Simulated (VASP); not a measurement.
```xyz
4
Lattice="1.8753 -3.2481 0.0000 1.8753 3.2481 0.0000 0.0000 0.0000 5.6688" Properties=species:S:1:pos:R:3 pbc="T T T"
Mn     0.0000     0.0000     2.8344
Mn     0.0000     0.0000     0.0000
As     1.8753     1.0827     1.4172
As     1.8753    -1.0827     4.2516
```
Starting moments (μB, in the order of the record's atoms Mn Mn As As): 3.8 3.8 -0.2 -0.2.

Calculation: r2SCAN meta-GGA, VASP's PBE PAW potentials (set 64) (plane waves; VASP 6.6.1). Run with 400 eV cut-off, 11×11×6 Γ-centred mesh, tetrahedra with Blöchl corrections, potentials Mn_pv As.

The cores are frozen, which limits the accuracy of field gradients.

Problem. Give the principal components of the electric field gradient (V/Å²) and the asymmetry η at each nucleus.

Solution. 
```
atom   Vxx   Vyy    Vzz     η
----  ----  ----  -----  ----
Mn1   13.2  13.2  -26.4  0.00
Mn2   13.2  13.2  -26.4  0.00
As3   -8.8  -8.8   17.6  0.00
As4   -8.8  -8.8   17.6  0.00
```

The compound is MnAs in the NiAs type structure. It was relaxed first.
